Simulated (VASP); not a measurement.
BN (zinc blende): the PBEsol gap over mesh and path against the volume, with the cell scaled uniformly; PBEsol's own equilibrium is at 5.869 Å³/atom. VASP (PAW), 520 eV cut-off, 14×14×14 Γ-centred mesh, Gaussian smearing of 0.050 eV, potentials B N.  Fit the value as a straight line in ln V.

```json
[
 {"V (Å³/atom)": "5.341", "PBEsol gap over mesh and path (eV)": "4.376"},
 {"V (Å³/atom)": "5.517", "PBEsol gap over mesh and path (eV)": "4.345"},
 {"V (Å³/atom)": "5.693", "PBEsol gap over mesh and path (eV)": "4.314"},
 {"V (Å³/atom)": "5.869", "PBEsol gap over mesh and path (eV)": "4.283"},
 {"V (Å³/atom)": "6.045", "PBEsol gap over mesh and path (eV)": "4.252"},
 {"V (Å³/atom)": "6.221", "PBEsol gap over mesh and path (eV)": "4.221"}
]
```

### Question
Fit the rows as the text says and predict the value at 5.165.

### Answer
The slope against ln V is -1.02 eV, the volume deformation potential of this gap. The line misses the rows by up to 0.002 and gives 4.412 at 5.165. The run gave 4.406, -0.006 from the line.

Left out are failed runs and those whose mesh is unfit for this quantity.

The compound is BN in the zinc blende structure.
